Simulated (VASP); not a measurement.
All values below come from RPBE GGA, VASP's PBE PAW potentials (set 64) (plane waves; VASP 6.6.1).

Input for VASP

File KPOINTS:
```
Regular mesh
0
gamma
 6 6 6
0 0 0
```

POSCAR:
```
Mg2Ge
4.4821980
  0.0000000000   0.7071067346   0.7071067346
  0.7071067346   0.0000000000   0.7071067346
  0.7071067346   0.7071067346   0.0000000000
Mg Ge
2 1
Cart
  0.3535533673   0.3535533673   0.3535533673
  1.0606601019   1.0606601019   1.0606601019
  0.7071067346   0.7071067346   0.0000000000
```

**INCAR**
```
SIGMA  =  0.05   # width (eV)
PREC  =  Accurate
GGA  =  RP   # RPBE
LMAXMIX  =  4
LWAVE  =  .FALSE.
LASPH  =  .TRUE.   # aspherical one-centre terms
NELM  =  100   # most electronic steps
ENCUT  =  520
LREAL  =  .FALSE.
EDIFF  =  1E-7   # SCF stop (eV)
ISIF  =  2   # forces and stress, cell fixed
LCHARG  =  .FALSE.
ISMEAR  =  0   # Gaussian
SYSTEM  =  Mg2Ge
ALGO  =  Normal   # blocked Davidson
```

POTCAR, in this order: Mg Ge_d (PBE.64 set). Program: vasp_std.

The resulting files:

### OUTCAR
```
 ion  position               nearest neighbor table
   1  0.250  0.250  0.250-   3 2.74   3 2.74   3 2.74   3 2.74   2 3.17   2 3.17   2 3.17   2 3.17
                             2 3.17   2 3.17
   2  0.750  0.750  0.750-   3 2.74   3 2.74   3 2.74   3 2.74   1 3.17   1 3.17   1 3.17   1 3.17
                             1 3.17   1 3.17
   3  0.000  0.000  0.000-   2 2.74   2 2.74   2 2.74   1 2.74   2 2.74   1 2.74   1 2.74   1 2.74
  LATTYP: Found a face centered cubic cell.
 ALAT       =     6.3387847834
 Subroutine PRICEL returns:
 Original cell was already a primitive cell.
 Subroutine GETGRP returns: Found 48 space group operations
The static configuration has the point symmetry O_h .
The dynamic configuration has the point symmetry O_h .
 Subroutine INISYM returns: Found 48 space group operations
 Subroutine IBZKPT returns following result:
 Found     16 irreducible k-points:

 Following reciprocal coordinates:
            Coordinates               Weight
  0.000000  0.000000  0.000000      1.000000
  0.166667  0.000000  0.000000      8.000000
  0.333333  0.000000  0.000000      8.000000
  0.500000  0.000000  0.000000      4.000000
  0.166667  0.166667  0.000000      6.000000
  0.333333  0.166667  0.000000     24.000000
...
```

File OSZICAR:
```
       N       E                     dE             d eps       ncg     rms          rms(c)
DAV:   1     0.788685018610E+02    0.78869E+02   -0.90188E+03   421   0.235E+03
DAV:   2     0.154542358312E+01   -0.77323E+02   -0.74727E+02   431   0.406E+02
DAV:   3    -0.777285738187E+01   -0.93183E+01   -0.91897E+01   531   0.960E+01
DAV:   4    -0.802996589929E+01   -0.25711E+00   -0.25692E+00   461   0.169E+01
DAV:   5    -0.803575051766E+01   -0.57846E-02   -0.57844E-02   531   0.281E+00    0.339E+00
DAV:   6    -0.765999378632E+01    0.37576E+00   -0.52688E-01   526   0.424E+00    0.184E+00
DAV:   7    -0.758308357029E+01    0.76910E-01   -0.30153E-01   501   0.389E+00    0.557E-01
DAV:   8    -0.758616000779E+01   -0.30764E-02   -0.19397E-02   516   0.238E+00    0.134E-01
DAV:   9    -0.758632619845E+01   -0.16619E-03   -0.15955E-03   501   0.715E-01    0.328E-02
DAV:  10    -0.758637874163E+01   -0.52543E-04   -0.16600E-04   456   0.109E-01    0.144E-02
DAV:  11    -0.758638947155E+01   -0.10730E-04   -0.36099E-05   461   0.721E-02    0.523E-03
DAV:  12    -0.758638981745E+01   -0.34589E-06   -0.54830E-06   531   0.247E-02    0.151E-03
DAV:  13    -0.758638961992E+01    0.19753E-06   -0.63459E-07   441   0.547E-03    0.652E-04
DAV:  14    -0.758638952346E+01    0.96460E-07   -0.24581E-08   303   0.194E-03
   1 F= -.75863895E+01 E0= -.75863391E+01  d E =-.100754E-03
```

**OUTCAR**
```
------------------------ aborting loop because EDIFF is reached ----------------------------------------
  FORCE on cell =-STRESS in cart. coord.  units (eV):
  Direction    XX          YY          ZZ          XY          YZ          ZX
  --------------------------------------------------------------------------------------
  Total        1.3589785      1.3589785      1.3589785     -0.0000000     -0.0000000      0.0000000
  in kB       34.1951987     34.1951987     34.1951987     -0.0000000     -0.0000000      0.0000000
  external PRESSURE =      34.1951987 kB  Pullay stress =       0.0000000 kB
  volume of cell :       63.67
      direct lattice vectors                 reciprocal lattice vectors
     0.000000000  3.169392392  3.169392392    -0.157758945  0.157758945  0.157758945
     3.169392392  0.000000000  3.169392392     0.157758945 -0.157758945  0.157758945
     3.169392392  3.169392392  0.000000000     0.157758945  0.157758945 -0.157758945
  FREE ENERGIE OF THE ION-ELECTRON SYSTEM (eV)
  ---------------------------------------------------
  free  energy   TOTEN  =        -7.5863895235 eV

  energy  without entropy=       -7.5862887698  energy(sigma->0) =       -7.58633915
```
(Selected blocks of OUTCAR.)

The compound is Mg2Ge in the antifluorite structure. This cell is one point of a volume scan, at 0.94 of the reference volume.
